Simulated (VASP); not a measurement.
# HfTaN3 (R-3) in VASP: density of states with PBE

Aim: the density of states of HfTaN3 with PBE.

All numbers are computed with VASP 6.6.1; they aren't measurements. Logs are shortened: lines on timing, memory, paths and dates and some standing lists are left out, and cuts for length are marked.

## (1) The structure

The structure is trigonal, space group R-3 (No. 148). Conventional cell: a = 5.384 Å, b = 5.384 Å, c = 14.572 Å, α = 90.00°, β = 90.00°, γ = 120.00°. Around Hf (site symmetry 3) lie 6 N at 2.14 to 2.27 Å. Around Ta (site symmetry 3) lie 6 N at 2.00 to 2.26 Å. N (site symmetry 1) has 2 Ta at 2.00 to 2.26 Å and 2 Hf at 2.14 to 2.27 Å as nearest neighbours.

The cell was built by a generator and needn't be a form met in nature.

## (2) Density of states, PBE

POSCAR

```
HfTaN3
1.0
    2.6919620000      1.5542050000      4.8573500000
   -2.6919620000      1.5542050000      4.8573500000
    0.0000000000     -3.1084100000      4.8573500000
Hf Ta N
2 2 6
Direct
    0.3570110000      0.3570110000      0.3570110000
    0.6429890000      0.6429890000      0.6429890000
    0.1423160000      0.1423160000      0.1423160000
    0.8576840000      0.8576840000      0.8576840000
    0.4386300000      0.0451470000      0.7685660000
    0.0451470000      0.7685660000      0.4386300000
    0.7685660000      0.4386300000      0.0451470000
    0.5613700000      0.9548530000      0.2314340000
    0.9548530000      0.2314340000      0.5613700000
    0.2314340000      0.5613700000      0.9548530000
```

INCAR.step1

```
SYSTEM = HfTaN3
  PREC = Accurate
  ENCUT = 520
  EDIFF = 1E-6
  ISMEAR = 0
  SIGMA = 0.03
  LREAL = .False.
  LASPH = .True.
  NELM = 100
  ALGO = Fast
  ISIF = 2
  LWAVE = .False.
  LCHARG = .True.
  LMAXMIX = 4
  GGA = PE
  KPAR = 4
```

KPOINTS.step1

```
regular mesh
0
Gamma
  6 6 6
  0 0 0
```

INCAR.step2

```
SYSTEM = HfTaN3
  PREC = Accurate
  ENCUT = 520
  EDIFF = 1E-6
  ISMEAR = -5
  SIGMA = 0.03
  LREAL = .False.
  LASPH = .True.
  NELM = 100
  ALGO = Fast
  ISIF = 2
  LWAVE = .False.
  LCHARG = .False.
  LMAXMIX = 4
  GGA = PE
  LORBIT = 11
  KPAR = 4
  NEDOS = 1001
  ICHARG = 11
```

KPOINTS.step2

```
regular mesh
0
Gamma
  9 9 9
  0 0 0
```

Potentials or basis: VASP PAW PBE potentials, release 64 (Hf_pv, Ta_pv, N).

The run is started by

```console
cat potpaw_PBE.64/Hf_pv/POTCAR potpaw_PBE.64/Ta_pv/POTCAR potpaw_PBE.64/N/POTCAR > POTCAR
cp INCAR.step1 INCAR
cp KPOINTS.step1 KPOINTS
mpirun -np 4 vasp_std > vasp.out
cp INCAR.step2 INCAR
cp KPOINTS.step2 KPOINTS
mpirun -np 4 vasp_std > vasp.out
```

OUTCAR:

```text
SYSTEM = HfTaN3
   PREC = Accurate
   ENCUT = 520
   EDIFF = 1E-6
   ISMEAR = -5
   LREAL = .False.
   LASPH = .True.
   NELM = 100
   ISIF = 2
   GGA = PE
   LORBIT = 11
   ICHARG = 11

 ion  position               nearest neighbor table
   1  0.357  0.357  0.357-   6 2.14   5 2.14   7 2.14   8 2.27  10 2.27   9 2.27   3 3.13   2 3.18
                             2 3.18   2 3.18   3 3.56   3 3.56   3 3.56
   2  0.643  0.643  0.643-   9 2.14   8 2.14  10 2.14   5 2.27   7 2.27   6 2.27   4 3.13   1 3.18
                             1 3.18   1 3.18   4 3.56   4 3.56   4 3.56
   3  0.142  0.142  0.142-   7 2.00   5 2.00   6 2.00   8 2.26  10 2.26   9 2.26   1 3.13   4 3.19
                             4 3.19   4 3.19   1 3.56   1 3.56   1 3.56
   4  0.858  0.858  0.858-  10 2.00   8 2.00   9 2.00   5 2.26   7 2.26   6 2.26   2 3.13   3 3.19
                             3 3.19   3 3.19   2 3.56   2 3.56   2 3.56
   5  0.439  0.045  0.769-   3 2.00   1 2.14   4 2.26   2 2.27
   6  0.045  0.769  0.439-   3 2.00   1 2.14   4 2.26   2 2.27
   7  0.769  0.439  0.045-   3 2.00   1 2.14   4 2.26   2 2.27
   8  0.561  0.955  0.231-   4 2.00   2 2.14   3 2.26   1 2.27
   9  0.955  0.231  0.561-   4 2.00   2 2.14   3 2.26   1 2.27
  10  0.231  0.561  0.955-   4 2.00   2 2.14   3 2.26   1 2.27

  LATTYP: Found a trigonal (rhomboedric) cell.
 ALAT       =     5.7668068820
 COS(alpha) =     0.5641901569

  Lattice vectors:

 A1 = (   2.6919620000,   1.5542050000,   4.8573500000)
 A2 = (  -2.6919620000,   1.5542050000,   4.8573500000)
 A3 = (   0.0000000000,  -3.1084100000,   4.8573500000)

Analysis of symmetry for initial positions (statically):
=====================================================================
 Subroutine PRICEL returns:
 Original cell was already a primitive cell.

 Routine SETGRP: Setting up the symmetry group for a
 trigonal (rhombohedral) supercell.

 Subroutine GETGRP returns: Found  6 space group operations
 (whereof  6 operations were pure point group operations)
 out of a pool of 12 trial point group operations.

The static configuration has the point symmetry S_6 .

Analysis of symmetry for dynamics (positions and initial velocities):
=====================================================================
 Subroutine PRICEL returns:
 Original cell was already a primitive cell.

 Routine SETGRP: Setting up the symmetry group for a
 trigonal (rhombohedral) supercell.

 Subroutine GETGRP returns: Found  6 space group operations
 (whereof  6 operations were pure point group operations)
 out of a pool of 12 trial point group operations.

The dynamic configuration has the point symmetry S_6 .

 Subroutine INISYM returns: Found  6 space group operations
 (whereof  6 operations are pure point group operations),
 and found     1 'primitive' translations

----------------------------------------------------------------------------------------

                                     Primitive cell

  volume of cell :     121.9349

  direct lattice vectors                    reciprocal lattice vectors
     2.691962000  1.554205000  4.857350000     0.185738134  0.107235961  0.068624524
    -2.691962000  1.554205000  4.857350000    -0.185738134  0.107235961  0.068624524
     0.000000000 -3.108410000  4.857350000     0.000000000 -0.214471922  0.068624524

  length of vectors
     5.766806882  5.766806882  5.766806894     0.225183328  0.225183328  0.225183327

  position of ions in fractional coordinates (direct lattice)
     0.357011000  0.357011000  0.357011000
     0.642989000  0.642989000  0.642989000
     0.142316000  0.142316000  0.142316000
     0.857684000  0.857684000  0.857684000
     0.438630000  0.045147000  0.768566000
     0.045147000  0.768566000  0.438630000
     0.768566000  0.438630000  0.045147000
     0.561370000  0.954853000  0.231434000
     0.954853000  0.231434000  0.561370000
     0.231434000  0.561370000  0.954853000

  ion indices of the primitive-cell ions
   primitive index   ion index
                 1           1
                 2           2
                 3           3
                 4           4
                 5           5
                 6           6
                 7           7
                 8           8
                 9           9
                10          10

----------------------------------------------------------------------------------------

 KPOINTS: regular mesh

Automatic generation of k-mesh.
 Grid dimensions read from file:
 generate k-points for:    9    9    9

 Generating k-lattice:

  Cartesian coordinates                     Fractional coordinates (reciprocal lattice)
     0.020637570  0.011915107  0.007624947     0.111111111 -0.000000000  0.000000000
    -0.020637570  0.011915107  0.007624947    -0.000000000  0.111111111  0.000000000
     0.000000000 -0.023830214  0.007624947     0.000000000  0.000000000  0.111111111

  Length of vectors
     0.025020370  0.025020370  0.025020370

  Shift w.r.t. Gamma in fractional coordinates (k-lattice)
     0.000000000  0.000000000  0.000000000

 TETIRR: Found    711 inequivalent tetrahedra from     4374

 Subroutine IBZKPT returns following result:
 ===========================================

 Found    125 irreducible k-points:

 Following reciprocal coordinates:
            Coordinates               Weight
  0.000000  0.000000  0.000000      1.000000
  0.111111  0.000000  0.000000      6.000000
  0.222222  0.000000 -0.000000      6.000000
  0.333333  0.000000 -0.000000      6.000000
  0.444444  0.000000 -0.000000      6.000000
  0.111111  0.111111  0.000000      6.000000
[... 16 lines left out ...]
  0.444444  0.222222  0.000000      6.000000
 -0.444444 -0.000000 -0.222222      6.000000
 [... further k-points ...]
   k-points           NKPTS =    125   k-points in BZ     NKDIM =    125   number of bands    NBANDS=     43
   number of dos      NEDOS =   1001   number of ions     NIONS =     10
   total plane-waves  NPLWV = 110592
   dimension x,y,z NGX =    48 NGY =   48 NGZ =   48
   dimension x,y,z NGXF=    96 NGYF=   96 NGZF=   96
   ions per type =               2   2   6
   NGX,Y,Z   is equivalent  to a cutoff of  13.84, 13.84, 13.84 a.u.
   NGXF,Y,Z  is equivalent  to a cutoff of  27.67, 27.67, 27.67 a.u.
 SYSTEM =  HfTaN3
   PREC   = accura    normal or accurate (medium, high low for compatibility)
   ISTART =      0    job   : 0-new  1-cont  2-samecut
   ICHARG =     11    charge: 1-file 2-atom 10-const
   ISPIN  =      1    spin polarized calculation?
   LNONCOLLINEAR =      F non collinear calculations
   LSORBIT =      F    spin-orbit coupling
   LASPH  =      T    aspherical Exc in radial PAW
   ENCUT  =  520.0 eV  38.22 Ry    6.18 a.u.  10.72 10.72 10.72*2*pi/ulx,y,z
   NELM   =    100;   NELMIN=  2; NELMDL=  0     # of ELM steps
   EDIFF  = 0.1E-05   stopping-criterion for ELM
   LREAL  =      F    real-space projection
[... 7 lines left out ...]
   TEBEG  =    0.0;   TEEND  =   0.0 temperature during run
   PSTRESS=    0.0 pullay stress
   NELECT =      72.0000    total number of electrons
   NUPDOWN=      -1.0000    fix difference up-down
   EMIN   =  10.00;   EMAX   =-10.00  energy-range for DOS
   EFERMI =   0.00;   METHOD = LEGACY
   ISMEAR =    -5;   SIGMA  =   0.03  broadening in eV -4-tet -1-fermi 0-gaus
   EFERMI_NEDOS =   21; number of points for ismear=-14 and -15
   IALGO  =     68    algorithm
   IMIX   =      4    mixing-type and parameters
     AMIX     =   0.40;   BMIX     =  1.00
     AMIX_MAG =   1.60;   BMIX_MAG =  1.00
  volume/ion in A,a.u.               =      12.19        82.29
  Fermi-wavevector in a.u.,A,eV,Ry     =   1.373440  2.595425 25.665180  1.886338
  Thomas-Fermi vector in A             =   2.498957
   LORBIT       =     11    0 simple, 1 ext, 2 COOP (PROOUT), +10 PAW based schemes
   GGA     = PE    functional components
   LHFCALC =     F    Hartree Fock is set to
   AEXX    =    0.0000 exact exchange contribution
   IVDW    =     0    specifies the selected vdW correction
   LEPSILON=     F    determine dielectric tensor
   LRPA    =     F    only Hartree local field effects (RPA)
 non-spin polarized calculation
 RMM-DIIS sequential band-by-band and
 Fermi weights with tetrahedron method with Bloechl corrections
  energy-cutoff  :      520.00
  volume of cell :      121.93
 maximum number of plane-waves:      3296
 NGX is ok and might be reduce to    48

 number of electron      72.0000003 magnetization

 Free energy of the ion-electron system (eV)
  ---------------------------------------------------
  ext. energy  EPLUGINS =         0.00000000
  ---------------------------------------------------
  free energy    TOTEN  =      -106.41449292 eV

  energy without entropy =     -106.41449292  energy(sigma->0) =     -106.41449292

 E-fermi :   4.3742     XC(G=0): -11.7899

 val. band max:        4.3604009997   @ k =   0.4444   0.2222   0.2222
 cond. band min:       6.1255508619   @ k =   0.3333   0.0000  -0.2222
 fundamental gap:      1.7651498622
 Fermi energy:         4.3742163660

 k-point     1 :       0.0000    0.0000    0.0000
  band No.  band energies     occupation
      1     -29.9665      2.00000
      2     -29.9665      2.00000
      3     -29.8549      2.00000
      4     -29.8065      2.00000
      5     -29.7460      2.00000
      6     -29.7460      2.00000
[... 1093 lines left out ...]
     42       8.7088      0.00000
     43       9.0636      0.00000

 [... further k-points ...]

------------------------ aborting loop because EDIFF is reached ----------------------------------------

  FORCE on cell =-STRESS in cart. coord.  units (eV):
  Direction    XX          YY          ZZ          XY          YZ          ZX
  --------------------------------------------------------------------------------------
  -------------------------------------------------------------------------------------
  Total        0.0137511      0.0137511      0.0157201     -0.0000010      0.0000000      0.0000000
  in kB        0.1806836      0.1806836      0.2065559     -0.0000137      0.0000000      0.0000000
  external PRESSURE =       0.1893077 kB  Pullay stress =       0.0000000 kB

 VOLUME and BASIS-vectors are now :
 -----------------------------------------------------------------------------
  energy-cutoff  :      520.00
  volume of cell :      121.93
      direct lattice vectors                 reciprocal lattice vectors
     2.691962000  1.554205000  4.857350000     0.185738134  0.107235961  0.068624524
    -2.691962000  1.554205000  4.857350000    -0.185738134  0.107235961  0.068624524
     0.000000000 -3.108410000  4.857350000     0.000000000 -0.214471922  0.068624524

 POSITION                                       TOTAL-FORCE (eV/Angst)
 -----------------------------------------------------------------------------------
      0.00000      0.00000      5.20238        -0.000000     -0.000000      0.004331
      0.00000      0.00000      9.36967        -0.000000     -0.000000     -0.004331
      0.00000      0.00000      2.07384        -0.000000     -0.000000      0.003248
      0.00000      0.00000     12.49821        -0.000000     -0.000000     -0.003248
      1.05924     -1.63713      6.08307        -0.002081     -0.001893     -0.001567
     -1.94742     -0.09877      6.08307        -0.000599      0.002749     -0.001567
      0.88818      1.73589      6.08307         0.002680     -0.000856     -0.001567
     -1.05924      1.63713      8.48898         0.002081      0.001893      0.001567
      1.94742      0.09877      8.48898         0.000599     -0.002749      0.001567
     -0.88818     -1.73589      8.48898        -0.002680      0.000856      0.001567
 -----------------------------------------------------------------------------------
    total drift:                                0.000000      0.000000      0.000000

  FREE ENERGIE OF THE ION-ELECTRON SYSTEM (eV)
  ---------------------------------------------------
  free  energy   TOTEN  =      -106.4144929152 eV

  energy  without entropy=     -106.4144929152  energy(sigma->0) =     -106.41449292

 total charge

# of ion       s       p       d       tot
------------------------------------------
    1        0.332   6.631   1.512   8.474
    2        0.332   6.631   1.512   8.474
    3        0.353   6.298   2.172   8.823
    4        0.353   6.298   2.172   8.823
    5        1.253   2.524   0.000   3.777
    6        1.253   2.524   0.000   3.777
    7        1.253   2.524   0.000   3.777
    8        1.253   2.524   0.000   3.777
    9        1.253   2.524   0.000   3.777
   10        1.253   2.524   0.000   3.777
--------------------------------------------------
tot          8.889  41.001   7.368  57.257
```

Wall time 8.4 min (4 MPI ranks of AMD EPYC 7R43 (Zen 3), shared host); peak memory 0.67 GiB.

What came out:

```yaml
Valence_electrons_inside_the_program's_atomic_spheres: Hf 8.47; Ta 8.82; N 3.78
```

States per cell in windows of 1 eV (zero at the valence-band top; states under -8 eV left out):
| from (eV) | total | Ta3_d | Ta4_d | Hf1_d | Hf2_d | N7_p | N10_p |
| --- | --- | --- | --- | --- | --- | --- | --- |
| -8.0 | 0.00 | 0.00 | 0.00 | 0.00 | 0.00 | 0.00 | 0.00 |
| -7.0 | 0.00 | 0.00 | 0.00 | 0.00 | 0.00 | 0.00 | 0.00 |
| -6.0 | 1.36 | 0.08 | 0.08 | 0.04 | 0.04 | 0.07 | 0.07 |
| -5.0 | 6.29 | 0.41 | 0.41 | 0.23 | 0.23 | 0.35 | 0.35 |
| -4.0 | 8.24 | 0.66 | 0.66 | 0.37 | 0.37 | 0.51 | 0.51 |
| -3.0 | 6.41 | 0.38 | 0.38 | 0.38 | 0.38 | 0.44 | 0.44 |
| -2.0 | 5.48 | 0.21 | 0.21 | 0.18 | 0.18 | 0.42 | 0.42 |
| -1.0 | 8.43 | 0.22 | 0.22 | 0.16 | 0.16 | 0.74 | 0.74 |
| 0.0 | 0.00 | 0.00 | 0.00 | 0.00 | 0.00 | 0.00 | 0.00 |
| 1.0 | 0.48 | 0.08 | 0.08 | 0.07 | 0.07 | 0.01 | 0.01 |
| 2.0 | 3.28 | 0.60 | 0.60 | 0.41 | 0.41 | 0.06 | 0.06 |
| 3.0 | 5.57 | 1.14 | 1.14 | 0.68 | 0.68 | 0.09 | 0.09 |
| 4.0 | 4.67 | 1.01 | 1.01 | 0.55 | 0.55 | 0.08 | 0.08 |
| 5.0 | 0.00 | 0.00 | 0.00 | 0.00 | 0.00 | 0.00 | 0.00 |

Spin-orbit coupling is left out, which matters for the levels of Hf, Ta.
